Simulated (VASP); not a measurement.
Computed with r2SCAN+rVV10, VASP's PBE PAW potentials (set 64) (plane waves; VASP).

Input for VASP

### POSCAR
```
Na2S
1
    0.0000000000     3.2434518775     3.2434518775
    3.2434518775     0.0000000000     3.2434518775
    3.2434518775     3.2434518775     0.0000000000
Na S
2 1
Direct
  0.2500000000   0.2500000000   0.2500000000
  0.7500000000   0.7500000000   0.7500000000
  0.0000000000   0.0000000000   0.0000000000
```

**INCAR**
```
! general
SYSTEM  =Na2S
PREC    =Accurate
ENCUT   =520   ! plane-wave cut-off (eV)
LREAL   =.FALSE.   ! projection in real space or not
LASPH   =.TRUE.   ! aspherical one-centre terms

! electronic loop
EDIFF   =1E-7
NELM    =100
ALGO    =Normal   ! blocked Davidson
LMIXTAU =.TRUE.

! smearing
ISMEAR  =0   ! Gaussian
SIGMA   =0.05   ! width (eV)

! functional
METAGGA =R2SCAN
LUSE_VDW=.TRUE.
BPARAM  =11.95
CPARAM  =0.0093

! ions
ISIF    =2   ! forces and stress, cell fixed

! output
LWAVE   =.FALSE.
LCHARG  =.FALSE.
```

KPOINTS:
```
Automatic mesh
0
Gamma
  6 6 6
```

POTCAR, in this order: Na_pv S (PBE.64 set). Program: vasp_std.

What VASP printed:

**OUTCAR**
```
 ion  position               nearest neighbor table
   1  0.250  0.250  0.250-
   2  0.750  0.750  0.750-
   3  0.000  0.000  0.000-
  LATTYP: Found a face centered cubic cell.
 ALAT       =     6.4869037550
 Subroutine PRICEL returns:
 Original cell was already a primitive cell.
 Subroutine GETGRP returns: Found 48 space group operations
The static configuration has the point symmetry O_h .
The dynamic configuration has the point symmetry O_h .
 Subroutine INISYM returns: Found 48 space group operations
 Subroutine IBZKPT returns following result:
 Found     16 irreducible k-points:

 Following reciprocal coordinates:
            Coordinates               Weight
  0.000000  0.000000  0.000000      1.000000
  0.166667  0.000000  0.000000      8.000000
  0.333333  0.000000  0.000000      8.000000
  0.500000  0.000000  0.000000      4.000000
  0.166667  0.166667  0.000000      6.000000
  0.333333  0.166667  0.000000     24.000000
  0.500000  0.166667  0.000000     24.000000
 -0.333333  0.166667  0.000000     24.000000
...
```

File OSZICAR:
```
       N       E                     dE             d eps       ncg     rms          rms(c)
DAV:   1     0.139293174564E+03    0.13929E+03   -0.10784E+04   448   0.155E+03
DAV:   2    -0.790757555705E+01   -0.14720E+03   -0.14433E+03   472   0.383E+02
DAV:   3    -0.207147365832E+02   -0.12807E+02   -0.12735E+02   580   0.108E+02
DAV:   4    -0.209833344882E+02   -0.26860E+00   -0.26817E+00   502   0.162E+01
DAV:   5    -0.209890457307E+02   -0.57112E-02   -0.57110E-02   606   0.251E+00    0.377E+00
DAV:   6    -0.182957451773E+02    0.26933E+01   -0.21025E+00   496   0.139E+01    0.397E+00
DAV:   7    -0.178812207461E+02    0.41452E+00   -0.30648E-01   454   0.783E+00    0.198E+00
DAV:   8    -0.189862842785E+02   -0.11051E+01   -0.83280E-01   448   0.624E+00    0.106E+00
DAV:   9    -0.182081688188E+02    0.77812E+00   -0.38146E-01   448   0.625E+00    0.634E-01
DAV:  10    -0.180512623524E+02    0.15691E+00   -0.21572E-01   448   0.646E+00    0.235E-01
DAV:  11    -0.182063990624E+02   -0.15514E+00   -0.13171E-01   448   0.484E+00    0.266E-01
DAV:  12    -0.182174044856E+02   -0.11005E-01   -0.36301E-03   538   0.835E-01    0.224E-01
DAV:  13    -0.182503874093E+02   -0.32983E-01   -0.64709E-02   448   0.310E+00    0.226E-01
DAV:  14    -0.182460178449E+02    0.43696E-02   -0.18442E-03   460   0.485E-01    0.287E-01
DAV:  15    -0.182450683479E+02    0.94950E-03   -0.44717E-04   460   0.282E-01    0.322E-01
DAV:  16    -0.182582585469E+02   -0.13190E-01   -0.12757E-02   448   0.152E+00    0.691E-02
DAV:  17    -0.182601138324E+02   -0.18553E-02   -0.10916E-03   448   0.381E-01    0.475E-02
DAV:  18    -0.182601492962E+02   -0.35464E-04   -0.34250E-04   448   0.226E-01    0.207E-02
DAV:  19    -0.182602397999E+02   -0.90504E-04   -0.61778E-05   448   0.105E-01    0.383E-02
DAV:  20    -0.182603598582E+02   -0.12006E-03   -0.81247E-05   448   0.147E-01    0.240E-02
DAV:  21    -0.182604095878E+02   -0.49730E-04   -0.12469E-05   448   0.404E-02    0.170E-02
DAV:  22    -0.182604257805E+02   -0.16193E-04   -0.35672E-06   508   0.144E-02    0.981E-03
DAV:  23    -0.182604252730E+02    0.50750E-06   -0.83877E-07   460   0.100E-02    0.483E-03
DAV:  24    -0.182604220460E+02    0.32270E-05   -0.19331E-07   500   0.367E-03    0.356E-03
DAV:  25    -0.182604249815E+02   -0.29355E-05   -0.45284E-07   472   0.712E-03    0.127E-03
DAV:  26    -0.182604258451E+02   -0.86356E-06   -0.16192E-07   424   0.381E-03    0.163E-03
DAV:  27    -0.182604252029E+02    0.64218E-06   -0.15999E-08   284   0.175E-03    0.131E-03
DAV:  28    -0.182604249718E+02    0.23111E-06   -0.42288E-09   278   0.117E-03    0.694E-04
DAV:  29    -0.182604247546E+02    0.21719E-06   -0.16792E-09   278   0.779E-04    0.245E-04
DAV:  30    -0.182604250008E+02   -0.24621E-06   -0.15836E-09   278   0.569E-04    0.713E-05
DAV:  31    -0.182604250788E+02   -0.77977E-07   -0.41659E-10   278   0.410E-04
   1 F= -.18260425E+02 E0= -.18260425E+02  d E =-.122125E-13
```

File OUTCAR:
```
------------------------ aborting loop because EDIFF is reached ----------------------------------------
  FORCE on cell =-STRESS in cart. coord.  units (eV):
  Direction    XX          YY          ZZ          XY          YZ          ZX
  --------------------------------------------------------------------------------------
  Total       -0.0483244     -0.0483244     -0.0483244      0.0000000      0.0000000     -0.0000000
  in kB       -1.1345530     -1.1345530     -1.1345530      0.0000000      0.0000000     -0.0000000
  external PRESSURE =      -1.1345530 kB  Pullay stress =       0.0000000 kB
  volume of cell :       68.24
      direct lattice vectors                 reciprocal lattice vectors
     0.000000000  3.243451878  3.243451878    -0.154156750  0.154156750  0.154156750
     3.243451878  0.000000000  3.243451878     0.154156750 -0.154156750  0.154156750
     3.243451878  3.243451878  0.000000000     0.154156750  0.154156750 -0.154156750
 POSITION                                       TOTAL-FORCE (eV/Angst)
 -----------------------------------------------------------------------------------
      1.62173      1.62173      1.62173        -0.000000      0.000000      0.000000
      4.86518      4.86518      4.86518         0.000000      0.000000     -0.000000
      0.00000      0.00000      0.00000        -0.000000     -0.000000     -0.000000
 -----------------------------------------------------------------------------------
    total drift:                                0.000000      0.000000      0.000000
  FREE ENERGIE OF THE ION-ELECTRON SYSTEM (eV)
  ---------------------------------------------------
  free  energy   TOTEN  =       -18.2604250788 eV

  energy  without entropy=      -18.2604250788  energy(sigma->0) =      -18.26042508
```
(Selected blocks of OUTCAR.)

The compound is Na2S in the antifluorite structure. It was relaxed first.
